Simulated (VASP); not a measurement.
# Co3Sn2S2 (P1) in VASP: single point with r2SCAN

Aim: the single point of Co3Sn2S2 with r2SCAN.

All numbers are computed with VASP 6.6.1; they aren't measurements. Logs are shortened: lines on timing, memory, paths and dates and some standing lists are left out, and cuts for length are marked.

## (1) The cell of the first run

The typed cell holds 7 atoms: a = 5.441 Å, b = 5.389 Å, c = 5.447 Å, α = 122.26°, β = 121.78°, γ = 58.39°.

## (2) Single point, r2SCAN

Contents of POSCAR:

```
Co3Sn2S2
1.0
    2.6678600000      4.7414150000     -0.0697620000
   -2.6147470000      4.7107500000     -0.0987880000
    0.0060030000     -3.2302010000      4.3854730000
Co S Sn
3 2 2
Direct
    0.0077850000      0.0290390000      0.5027290000
    0.5101080000      0.9990330000      0.4841820000
    0.0359420000      0.4857290000      0.5143860000
    0.3014570000      0.3444060000      0.8811780000
    0.6649230000      0.7115240000      0.1077630000
    0.5148630000      0.4437790000      0.5473130000
    0.0269370000      0.9889010000      0.0190940000
```

Contents of INCAR.step1:

```
SYSTEM = Co3Sn2S2
PREC = Accurate ; ENCUT = 520
ISMEAR = -1 ; SIGMA = 0.1
LREAL = .False. ; LASPH = .True.
NELM = 100 ; NBANDS = 42
GGA = PE ; ALGO = Normal
EDIFF = 1E-4 ; LWAVE = .True.
LCHARG = .False.
```

Contents of INCAR.step2:

```
SYSTEM = Co3Sn2S2
PREC = Accurate ; ENCUT = 520
EDIFF = 1E-6 ; ISMEAR = -1
SIGMA = 0.1 ; LREAL = .False.
LASPH = .True. ; NELM = 100
ALGO = Normal ; ISIF = 2
LWAVE = .False. ; LCHARG = .False.
METAGGA = R2SCAN ; LMIXTAU = .True.
NBANDS = 42 ; ISTART = 1
```

Contents of KPOINTS:

```
Automatic mesh
0
Gamma
  4 4 4
  0.5 0 0.5
```

Potentials or basis: VASP PAW PBE potentials, release 64 (Co, S, Sn_d).

Launch:

```bash
$ cat potpaw_PBE.64/Co/POTCAR potpaw_PBE.64/S/POTCAR potpaw_PBE.64/Sn_d/POTCAR > POTCAR
$ cp INCAR.step1 INCAR
$ mpirun -np 1 vasp_std > vasp.out
$ cp INCAR.step2 INCAR
$ mpirun -np 1 vasp_std > vasp.out
```

OUTCAR:

```text
SYSTEM = Co3Sn2S2
   PREC = Accurate
   ENCUT = 520
   EDIFF = 1E-6
   ISMEAR = -1
   LREAL = .False.
   LASPH = .True.
   NELM = 100
   ISIF = 2
   METAGGA = R2SCAN
   ISTART = 1

 ion  position               nearest neighbor table
   1  0.008  0.029  0.503-   4 2.31   6 2.46   5 2.50   3 2.51   7 2.58   2 2.70   2 2.74   7 2.88
                             3 2.88   6 2.93
   2  0.510  0.999  0.484-   5 2.09   6 2.24   4 2.35   7 2.51   3 2.54   1 2.70   1 2.74   3 2.75
                             7 2.79   6 3.17
   3  0.036  0.486  0.514-   4 2.02   6 2.41   5 2.46   1 2.51   2 2.54   7 2.60   7 2.64   2 2.75
                             1 2.88   6 3.06
   4  0.301  0.344  0.881-   3 2.02   1 2.31   2 2.35   7 2.80   6 2.98   6 2.99   7 3.21
   5  0.665  0.712  0.108-   2 2.09   6 2.44   3 2.46   1 2.50   7 2.84   7 3.20   6 3.25
   6  0.515  0.444  0.547-   2 2.24   3 2.41   5 2.44   1 2.46   1 2.93   4 2.98   4 2.99   3 3.06
                             2 3.17   5 3.25   7 3.52   7 3.55   7 3.64
   7  0.027  0.989  0.019-   2 2.51   1 2.58   3 2.60   3 2.64   2 2.79   4 2.80   5 2.84   1 2.88
                             5 3.20   4 3.21   6 3.52   6 3.55   6 3.64

  LATTYP: Found a triclinic cell.
 ALAT       =     5.2970437540
 B/A-ratio  =     0.9973064203
 C/A-ratio  =     1.0282539490
 COS(alpha) =     0.0020835019
 COS(beta)  =     0.4873572995
 COS(gamma) =     0.5109004913

  Lattice vectors:

 A1 = (  -2.6738630000,  -1.5112140000,  -4.3157110000)
 A2 = (  -5.2826070000,  -0.0306650000,  -0.0290260000)
 A3 = (  -0.0060030000,   3.2302010000,  -4.3854730000)

Analysis of symmetry for initial positions (statically):
=====================================================================
 Subroutine PRICEL returns:
 Original cell was already a primitive cell.

 Routine SETGRP: Setting up the symmetry group for a
 triclinic supercell.

 Subroutine GETGRP returns: Found  1 space group operations
 (whereof  1 operations were pure point group operations)
 out of a pool of  2 trial point group operations.

The static configuration has the point symmetry C_1 .

Analysis of symmetry for dynamics (positions and initial velocities):
=====================================================================
 Subroutine PRICEL returns:
 Original cell was already a primitive cell.

 Routine SETGRP: Setting up the symmetry group for a
 triclinic supercell.

 Subroutine GETGRP returns: Found  1 space group operations
 (whereof  1 operations were pure point group operations)
 out of a pool of  2 trial point group operations.

The dynamic configuration has the point symmetry C_1 .

 Subroutine INISYM returns: Found  1 space group operations
 (whereof  1 operations are pure point group operations),
 and found     1 'primitive' translations

----------------------------------------------------------------------------------------

                                     Primitive cell

  volume of cell :     108.0429

  direct lattice vectors                    reciprocal lattice vectors
     2.667860000  4.741415000 -0.069762000     0.188256314  0.106127355  0.077912368
    -2.614747000  4.710750000 -0.098788000    -0.190368811  0.108292582  0.080025482
     0.006003000 -3.230201000  4.385473000    -0.001293593  0.004127642  0.231067636

  length of vectors
     5.440896977  5.388675765  5.446706158     0.229725471  0.233177283  0.231108120

  position of ions in fractional coordinates (direct lattice)
     0.007785000  0.029039000  0.502729000
     0.510108000  0.999033000  0.484182000
     0.035942000  0.485729000  0.514386000
     0.301457000  0.344406000  0.881178000
     0.664923000  0.711524000  0.107763000
     0.514863000  0.443779000  0.547313000
     0.026937000  0.988901000  0.019094000

  ion indices of the primitive-cell ions
   primitive index   ion index
                 1           1
                 2           2
                 3           3
                 4           4
                 5           5
                 6           6
                 7           7

----------------------------------------------------------------------------------------

 KPOINTS: Automatic mesh

Automatic generation of k-mesh.
 Grid dimensions read from file:
 generate k-points for:    4    4    4

 Generating k-lattice:

  Cartesian coordinates                     Fractional coordinates (reciprocal lattice)
     0.047064078  0.026531839  0.019478092     0.250000000 -0.000000000  0.000000000
    -0.047592203  0.027073146  0.020006371    -0.000000000  0.250000000  0.000000000
    -0.000323398  0.001031911  0.057766909    -0.000000000  0.000000000  0.250000000

  Length of vectors
     0.057431368  0.058294321  0.057777030

  Shift w.r.t. Gamma in fractional coordinates (k-lattice)
     0.500000000  0.000000000  0.500000000

 Subroutine IBZKPT returns following result:
 ===========================================

 Found     32 irreducible k-points:

 Following reciprocal coordinates:
            Coordinates               Weight
  0.125000 -0.000000  0.125000      2.000000
  0.375000  0.000000  0.125000      2.000000
 -0.375000  0.000000  0.125000      2.000000
 -0.125000  0.000000  0.125000      2.000000
  0.125000  0.250000  0.125000      2.000000
  0.375000  0.250000  0.125000      2.000000
[... 16 lines left out ...]
 -0.375000  0.250000  0.375000      2.000000
 -0.125000  0.250000  0.375000      2.000000
 [... further k-points ...]
   k-points           NKPTS =     32   k-points in BZ     NKDIM =     32   number of bands    NBANDS=     42
   number of dos      NEDOS =    301   number of ions     NIONS =      7
   total plane-waves  NPLWV =  67200
   dimension x,y,z NGX =    40 NGY =   40 NGZ =   42
   dimension x,y,z NGXF=    80 NGYF=   80 NGZF=   84
   ions per type =               3   2   2
   NGX,Y,Z   is equivalent  to a cutoff of  12.22, 12.34, 12.82 a.u.
   NGXF,Y,Z  is equivalent  to a cutoff of  24.44, 24.68, 25.64 a.u.
 SYSTEM =  Co3Sn2S2
   PREC   = accura    normal or accurate (medium, high low for compatibility)
   ISTART =      1    job   : 0-new  1-cont  2-samecut
   ICHARG =      0    charge: 1-file 2-atom 10-const
   ISPIN  =      1    spin polarized calculation?
   LNONCOLLINEAR =      F non collinear calculations
   LSORBIT =      F    spin-orbit coupling
   LASPH  =      T    aspherical Exc in radial PAW
   ENCUT  =  520.0 eV  38.22 Ry    6.18 a.u.  10.12 10.02 10.13*2*pi/ulx,y,z
   NELM   =    100;   NELMIN=  2; NELMDL=  0     # of ELM steps
   EDIFF  = 0.1E-05   stopping-criterion for ELM
   LREAL  =      F    real-space projection
   EDIFFG = 0.1E-04   stopping-criterion for IOM
   NSW    =      0    number of steps for IOM
   IBRION =     -1    ionic relax: 0-MD 1-quasi-New 2-CG
   NFREE  =      0    steps in history (QN), initial steepest desc. (CG)
   ISIF   =      2    stress and relaxation
   ISYM   =      2    0-nonsym 1-usesym 2-fastsym
   POTIM  = 0.5000    time-step for ionic-motion
   TEBEG  =    0.0;   TEEND  =   0.0 temperature during run
   PSTRESS=    0.0 pullay stress
   NELECT =      67.0000    total number of electrons
   NUPDOWN=      -1.0000    fix difference up-down
   EMIN   =  10.00;   EMAX   =-10.00  energy-range for DOS
   EFERMI =   0.00;   METHOD = LEGACY
   ISMEAR =    -1;   SIGMA  =   0.10  broadening in eV -4-tet -1-fermi 0-gaus
   EFERMI_NEDOS =   21; number of points for ismear=-14 and -15
   IALGO  =     38    algorithm
   IMIX   =      4    mixing-type and parameters
     AMIX     =   0.40;   BMIX     =  1.00
     AMIX_MAG =   1.60;   BMIX_MAG =  1.00
  volume/ion in A,a.u.               =      15.43       104.16
  Fermi-wavevector in a.u.,A,eV,Ry     =   1.396050  2.638152 26.517153  1.948956
  Thomas-Fermi vector in A             =   2.519442
   LORBIT       =      0    0 simple, 1 ext, 2 COOP (PROOUT), +10 PAW based schemes
   METAGGA = R2SCAN    functional components
   LHFCALC =     F    Hartree Fock is set to
   AEXX    =    0.0000 exact exchange contribution
   IVDW    =     0    specifies the selected vdW correction
   LEPSILON=     F    determine dielectric tensor
   LRPA    =     F    only Hartree local field effects (RPA)
 non-spin polarized calculation
  energy-cutoff  :      520.00
  volume of cell :      108.04
 maximum number of plane-waves:      2925
   NGX = 21   NGY = 21   NGZ = 21

 number of electron      67.0000005 magnetization

 Free energy of the ion-electron system (eV)
  ---------------------------------------------------
  ext. energy  EPLUGINS =         0.00000000
  ---------------------------------------------------
  free energy    TOTEN  =      -104.47471087 eV

  energy without entropy =     -104.32632185  energy(sigma->0) =     -104.40051636

 E-fermi :   9.6948     XC(G=0): -12.6399

 val. band max:        9.6921930971   @ k =   0.1250  -0.0000   0.1250
 cond. band min:       9.6964195844   @ k =  -0.3750   0.0000   0.1250
 fundamental gap:      0.0042264873
 Fermi energy:         9.6948461033

 k-point     1 :       0.1250   -0.0000    0.1250
  band No.  band energies     occupation
      1     -12.7523      2.00000
      2     -12.7422      2.00000
      3     -12.6587      2.00000
      4     -12.6473      2.00000
      5     -12.6265      2.00000
      6     -12.5751      2.00000
[... 34 lines left out ...]
     41      14.3332      0.00000
     42      14.5074      0.00000

 k-point     2 :       0.3750    0.0000    0.1250
  band No.  band energies     occupation
      1     -12.7533      2.00000
      2     -12.7365      2.00000
      3     -12.6471      2.00000
      4     -12.6422      2.00000
      5     -12.6210      2.00000
      6     -12.5773      2.00000
[... 34 lines left out ...]
     41      14.7569      0.00000
     42      15.9952      0.00000

 k-point     3 :      -0.3750    0.0000    0.1250
  band No.  band energies     occupation
      1     -12.7547      2.00000
      2     -12.7378      2.00000
      3     -12.6505      2.00000
      4     -12.6444      2.00000
      5     -12.6248      2.00000
      6     -12.5768      2.00000
[... 34 lines left out ...]
     41      14.8611      0.00000
     42      15.5316      0.00000

 k-point     4 :      -0.1250    0.0000    0.1250
  band No.  band energies     occupation
      1     -12.7537      2.00000
      2     -12.7434      2.00000
      3     -12.6618      2.00000
      4     -12.6493      2.00000
      5     -12.6300      2.00000
      6     -12.5746      2.00000
[... 844 lines left out ...]
     41      14.0949      0.00000
     42      15.3545      0.00000

 k-point    23 :      -0.3750    0.2500    0.3750
  band No.  band energies     occupation
      1     -12.7546      2.00000
      2     -12.7375      2.00000
      3     -12.6459      2.00000
      4     -12.6415      2.00000
      5     -12.6230      2.00000
      6     -12.5751      2.00000
[... 34 lines left out ...]
     41      14.2826      0.00000
     42      15.0177      0.00000

 k-point    24 :      -0.1250    0.2500    0.3750
  band No.  band energies     occupation
      1     -12.7538      2.00000
      2     -12.7353      2.00000
      3     -12.6449      2.00000
      4     -12.6413      2.00000
      5     -12.6188      2.00000
      6     -12.5759      2.00000
[... 34 lines left out ...]
     41      14.3345      0.00000
     42      15.1600      0.00000

 [... further k-points ...]

------------------------ aborting loop because EDIFF is reached ----------------------------------------

  FORCE on cell =-STRESS in cart. coord.  units (eV):
  Direction    XX          YY          ZZ          XY          YZ          ZX
  --------------------------------------------------------------------------------------
  -------------------------------------------------------------------------------------
  Total        4.5585632      4.8410080      2.8687091     -1.9987765     -0.2516852     -0.5692750
  in kB       67.5993072     71.7877057     42.5403222    -29.6400214     -3.7322598     -8.4418262
  external PRESSURE =      60.6424450 kB  Pullay stress =       0.0000000 kB

 VOLUME and BASIS-vectors are now :
 -----------------------------------------------------------------------------
  energy-cutoff  :      520.00
  volume of cell :      108.04
      direct lattice vectors                 reciprocal lattice vectors
     2.667860000  4.741415000 -0.069762000     0.188256314  0.106127355  0.077912368
    -2.614747000  4.710750000 -0.098788000    -0.190368811  0.108292582  0.080025482
     0.006003000 -3.230201000  4.385473000    -0.001293593  0.004127642  0.231067636

 POSITION                                       TOTAL-FORCE (eV/Angst)
 -----------------------------------------------------------------------------------
     -0.05214     -1.45021      2.20129         1.141724     -0.910505      0.318603
     -1.24842      5.56082      1.98909         1.231268     -2.930014      1.205620
     -1.17108      0.79699      2.20533        -3.011740      0.181662     -1.626444
     -0.09100      0.20536      3.80933         1.975480     -2.095431     -1.243319
     -0.08589      6.15639      0.35592         1.584182      1.486878      3.558440
      0.21650      2.76378      2.32047        -2.101584      4.522618     -1.201505
     -2.51375      4.72451     -0.01583        -0.819331     -0.255208     -1.011396
 -----------------------------------------------------------------------------------
    total drift:                               -0.000332      0.000170      0.000659

  FREE ENERGIE OF THE ION-ELECTRON SYSTEM (eV)
  ---------------------------------------------------
  free  energy   TOTEN  =      -104.4747108730 eV

  energy  without entropy=     -104.3263218460  energy(sigma->0) =     -104.40051636
```

Wall time 7.4 min (1 thread of AMD EPYC 9R45 (Zen 5), shared host); peak memory 0.31 GiB.

Results:

```yaml
Free_energy: -104.4747 eV
Pressure: 6.1 GPa
Largest_force: 5.130 eV/Å
Band_gap_on_the_k_mesh: zero (an odd number of electrons rules out a gap without spin polarisation)
```

Forces in eV/Å, atoms in the order of the input:
```
Co   1.142 -0.911  0.319
Co   1.231 -2.930  1.206
Co  -3.012  0.182 -1.626
S    1.975 -2.095 -1.243
S    1.584  1.487  3.558
Sn  -2.102  4.523 -1.202
Sn  -0.819 -0.255 -1.011
```

Stress tensor (GPa, compression positive):
```
 6.76 -2.96 -0.84
-2.96  7.18 -0.37
-0.84 -0.37  4.25
```

Caveat: the k points lie up to 0.37 Å⁻¹ apart, too coarse for converged energies and pressures of a metal; the PAW data sets were made with another functional, which shifts forces and pressure a little; spin-orbit coupling is left out, which moves the levels of the heavy elements; the run has no spin polarisation.
